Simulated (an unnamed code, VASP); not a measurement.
# PtSe2: VASP beside the unnamed code, part 2 of 2

One calculation is typed for both programs; each brings its own data sets. How far apart do they land? Of the first pair: The structure shown is the start of the unnamed-code relaxation below; VASP solves that cell, so the two are compared at the walk's first step.

VASP 6.6.1 and the unnamed code.

So far: Set-up; the unnamed code: relaxation, r2SCAN with D3(BJ); VASP: single point, r2SCAN with D3(BJ), start cell, pair 1.

## Step 3: VASP: single point, r2SCAN with D3(BJ), start cell, pair 1 (continued)

Level of this step: r2SCAN with D3(BJ); plane waves and PAW (Se, Pt) (VASP).

Numbers of over 12 decimals in the logs are rounded to 6 here.

Parts of OUTCAR (step 3):

```text
ion  position               nearest neighbor table
   1  0.333  0.667  0.000-   3 2.45   3 2.45   3 2.45
   2  0.667  0.333  0.512-   3 2.45   3 2.45   3 2.45
   3  0.000  0.000  0.256-   2 2.45   1 2.45   2 2.45   1 2.45   2 2.45   1 2.45

  LATTYP: Found a hexagonal cell.
 ALAT       =     3.6000000000
 C/A-ratio  =     1.4111111111

 Subroutine GETGRP returns: Found 12 space group operations
 (whereof  6 operations were pure point group operations)

The static configuration has the point symmetry C_3v.
 The point group associated with its full space group is D_3d.

 Found     50 irreducible k-points:

   k-points           NKPTS =     50   k-points in BZ     NKDIM =     50   number of bands    NBANDS=     17

   dimension x,y,z NGX =    28 NGY =   28 NGZ =   36
   dimension x,y,z NGXF=    56 NGYF=   56 NGZF=   72

   ENCUT  =  440.0 eV  32.34 Ry    5.69 a.u.   6.16  6.16  8.69*2*pi/ulx,y,z

   NELECT =      22.0000    total number of electrons

 k-points in reciprocal lattice and weights: Automatic mesh
   0.00000000  0.00000000  0.00000000       0.003
   0.12500000  0.00000000  0.00000000       0.016
   0.25000000  0.00000000  0.00000000       0.016
   0.37500000  0.00000000  0.00000000       0.016
   0.50000000  0.00000000  0.00000000       0.008
   0.12500000  0.12500000  0.00000000       0.016
   0.25000000  0.12500000  0.00000000       0.031
   0.37500000  0.12500000  0.00000000       0.031
   0.25000000  0.25000000  0.00000000       0.016
[...]
0.25000000  0.25000000  0.50000000       0.016
   0.37500000  0.25000000  0.50000000       0.016

 average (electrostatic) potential at core
       1 -56.4526       2 -56.4526       3 -73.6215

 E-fermi :   7.4281

 k-point     1 :       0.0000    0.0000    0.0000
  band No.  band energies     occupation
    ...
      6       2.6339      2.00000
      7       2.6339      2.00000
      8       4.0997      2.00000
      9       6.1379      2.00000
     10       6.1379      2.00000
     11       7.6127      0.00000
     12       8.8579      0.00000
     13       8.8579      0.00000
     14      11.3288      0.00000
     15      12.6065      0.00000
    ...

 k-point     2 :       0.1250    0.0000    0.0000
  band No.  band energies     occupation
    ...
      7       2.5101      2.00000
      8       3.8142      2.00000
      9       5.4909      2.00000
     10       5.9518      2.00000
     11       6.9920      2.00000
     12       8.7590      0.00000
     13       8.9125      0.00000
     14      12.4463      0.00000
     15      13.5196      0.00000
     16      14.7829      0.00000
    ...

 k-point     3 :       0.2500    0.0000    0.0000
  band No.  band energies     occupation
    ...
      7       2.3658      2.00000
      8       3.2602      2.00000
      9       4.7727      2.00000
     10       5.3007      2.00000
     11       5.7231      2.00000
     12       8.8394      0.00000
     13       9.2416      0.00000
     14      12.5873      0.00000
     15      14.5286      0.00000
     16      15.6741      0.00000
    ...

 Edisp (eV)   -0.71737

  Total       5.33976     5.33976     3.07444     0.00000    -0.00000     0.00000
  in kB     150.04903   150.04899    86.39270     0.00000    -0.00000     0.00000
  external pressure =      128.83 kB  Pullay stress =        0.00 kB

  energy-cutoff  :      440.00
  volume of cell :       57.02
      direct lattice vectors                 reciprocal lattice vectors
     3.600000000  0.000000000  0.000000000     0.277777778  0.160375098  0.000000000
    -1.800000000  3.117691000  0.000000000     0.000000000  0.320750196  0.000000000
     0.000000000  0.000000000  5.080000000     0.000000000  0.000000000  0.196850394

 POSITION                                       TOTAL-FORCE (eV/Angst)
 -----------------------------------------------------------------------------------
      0.00000      2.07846      0.00000        -0.000000     -0.000000     -0.743267
      1.80000      1.03923      2.60000         0.000000      0.000000      0.743267
      0.00000      0.00000      1.30000         0.000000      0.000000     -0.000000
 -----------------------------------------------------------------------------------
    total drift:                               -0.000000      0.000000      0.000012

  FREE ENERGIE OF THE ION-ELECTRON SYSTEM (eV)
  ---------------------------------------------------
  free  energy   TOTEN  =       -81.9168039139 eV

  energy  without entropy=      -81.9167485115  energy(sigma->0) =      -81.91677621

 total charge
# of ion       s       p       d       tot
------------------------------------------
    1        1.483   2.334   0.080   3.898
    2        1.483   2.334   0.080   3.898
    3        0.714   0.800   8.063   9.577
--------------------------------------------------
tot          3.681   5.469   8.223  17.372

[... 3 further parts left out ...]
```

The k-mesh is coarse for a metal.

The run ends at a pressure of 12.88 GPa, with forces up to 0.74 eV/Å.

## Step 4: Differences

Known differences besides the potentials themselves: VASP keeps PBE cores, the unnamed code makes them for the functional; fixed occupations in the unnamed code, narrow Gaussian smearing in VASP; the data sets hold 50 valence electrons in the unnamed code (on its default PAW (the set named soft_2) files) and 22 in VASP; the cutoff is 500 eV in the unnamed code and 440 eV in VASP. Total energies have different zeros and are not compared.

Forces (eV/Å; atoms numbered as in POSCAR):

```csv
atom,"unnamed code x, y, z","VASP x, y, z"
Se1,"0.000, 0.000, -0.706","0.000, 0.000, -0.743"
Se2,"0.000, 0.000, 0.706","0.000, 0.000, 0.743"
Pt3,"0.000, 0.000, 0.000","0.000, 0.000, 0.000"
```

The forces differ by 18 meV/Å r.m.s., which is 5.0 % of the r.m.s. force of 0.350 eV/Å (both taken over all components).

## Step 5: unnamed code: relaxation, r2SCAN with D3(BJ)

This run makes the geometry at which the two programs are then compared. The cell compared in this pair holds 63.82 Å³, against 57.02 Å³ for the pair before.

The structure compared here is the end of the unnamed-code relaxation.

This is the run of step 2 again, met here at its other cell.

## Step 6: VASP: single point, r2SCAN with D3(BJ), cell relaxed in part, pair 2

The same cell, functional and mesh now go to VASP, with its own data sets.

Contents of INCAR:

```
SYSTEM = PtSe2
PREC = Accurate
ENCUT = 550
EDIFF = 1E-06
NELM = 120
ISMEAR = 0
SIGMA = 0.01
LREAL = .FALSE.
ALGO = Normal
METAGGA = R2SCAN
IVDW = 12
VDW_S6 = 1
VDW_S8 = 0.78981345
VDW_A1 = 0.49484001
VDW_A2 = 5.73083694
LASPH = .TRUE.
NBANDS = 17
LORBIT = 11
LWAVE = .FALSE.
LCHARG = .FALSE.
ISIF = 2
GGA_COMPAT = .FALSE.
EFERMI = MIDGAP
LMIXTAU = .TRUE.
KPAR = 2
```

Contents of POSCAR:

```
PtSe2
1.0
    3.6000000000      0.0000000000      0.0000000000
   -1.8000000000      3.1176914536      0.0000000000
    0.0000000000      0.0000000000      5.6861969118
Se Pt
2 1
Direct
    0.3333333333      0.6666666667      0.0151908457
    0.6666666667      0.3333333333      0.4966201779
    0.0000000000      0.0000000000      0.2559055118
```

Contents of KPOINTS:

```
Automatic mesh
0
Gamma
8 8 6
0 0 0
```

Potentials, in the order of the species: Se and Pt (PBE family, release 64).

The run is started by

```sh
mpirun -np 2 vasp_std
```

Log:

```text
[banner, memory and clock lines left out]
running    2 mpi-ranks, on    1 nodes
[...]
[... a notice as in an earlier step ...]

 LDA part: xc-table for (None), standard interpolation
 POSCAR, INCAR and KPOINTS ok, starting setup
[...]
entering main loop
       N       E                     dE             d eps       ncg     rms          rms(c)
DAV:   1     0.452268502776E+02    0.45227E+02   -0.10907E+04  1700   0.124E+03
DAV:   2    -0.822796003696E+02   -0.12751E+03   -0.12383E+03  2151   0.223E+02
DAV:   3    -0.873874805113E+02   -0.51079E+01   -0.50817E+01  2132   0.468E+01
DAV:   4    -0.874239690713E+02   -0.36489E-01   -0.36477E-01  2104   0.420E+00
[...]
DAV:  14    -0.813936545614E+02   -0.69426E-04   -0.10133E-04  1963   0.838E-02    0.143E-02
DAV:  15    -0.813937066484E+02   -0.52087E-04   -0.24352E-05  1752   0.514E-02    0.442E-03
DAV:  16    -0.813937067069E+02   -0.58440E-07   -0.13546E-06  1672   0.107E-02
   1 F= -.82030515E+02 E0= -.82030515E+02  d E =0.000000E+00
```

OUTCAR, selected parts (step 6):

```text
 Edisp (eV)   -0.63681

  Total       2.39474     2.39474     0.05117     0.00000    -0.00000     0.00000
  in kB      60.11884    60.11884     1.28469     0.00000    -0.00000     0.00000
  external pressure =       40.51 kB  Pullay stress =        0.00 kB

 POSITION                                       TOTAL-FORCE (eV/Angst)
 -----------------------------------------------------------------------------------
     -0.00000      2.07846      0.08638         0.000000     -0.000000     -0.016612
      1.80000      1.03923      2.82388        -0.000000      0.000000      0.016612
      0.00000      0.00000      1.45513        -0.000000     -0.000000     -0.000000
 -----------------------------------------------------------------------------------
    total drift:                                0.000000     -0.000000      0.000002

  FREE ENERGIE OF THE ION-ELECTRON SYSTEM (eV)
  ---------------------------------------------------
  free  energy   TOTEN  =       -82.0305146564 eV

  energy  without entropy=      -82.0305146564  energy(sigma->0) =      -82.03051466

[... 1 part as in an earlier step ...]

[... 2 further parts left out ...]
[key lines of the parts left out:]
E-fermi :   5.6254
```

The run ends at a pressure of 4.05 GPa, with forces up to 0.017 eV/Å.

## Step 7: Differences

What differs besides the data sets and the points named for the pairs above, as far as they apply: the data sets hold 50 valence electrons in the unnamed code (on its default PAW (the set named soft_2) files) and 22 in VASP; the cutoff is 500 eV in the unnamed code and 550 eV in VASP; the unnamed code's pressure holds a Pulay correction, VASP's none. Total energies have different zeros and are not compared.

Compared:

```csv
quantity,unnamed code,VASP,difference
pressure (GPa),3.92,4.05,-0.13
gap on the k mesh (eV),0.498,0.485,+0.013
```

The largest component of a force difference here is 17 meV/Å. A gap on the mesh is an upper bound, since the band edges may lie between its points; neither run holds spin-orbit coupling, which can move the band edges of a compound of Pt.

## Step 8: Outcome

* r.m.s. force difference (single point, r2SCAN with D3(BJ), start cell, pair 1): 5.0 % of the r.m.s. force
* difference in gap on the k mesh (single point, r2SCAN with D3(BJ), cell relaxed in part, pair 2): 0.013 eV
* r.m.s. force difference (single point, r2SCAN with D3(BJ), cell relaxed in part, pair 2): 8.2 meV/Å

What this shows: The r.m.s. force difference is 5.0 % of the r.m.s. force (single point, r2SCAN with D3(BJ), start cell, pair 1), beyond the 3 % picked in this series as the mark of a large difference. The data sets hold unlike numbers of valence electrons (50 in the unnamed code and 22 in VASP), so part of the differences may come from the potentials. What causes the difference of the single point, r2SCAN with D3(BJ), start cell, pair 1 pair stays open here. How closely two codes agree says nothing of how well the functional describes the real material.

[Lines on the potential files, build, host, timing and source positions are cut from VASP's logs without a mark.]

[Logs are printed without paths, hosts, clocks, repeated set-up lines and the standing remarks that a program may print on its own settings, such as how far it seeks lower states.]

[Hosts, paths, dates, database ids (printed as entryN), source tags and the programs' standing remarks are cut or masked in the printed files.]

[VASP runs that did not converge can be left out without a line of their own.]
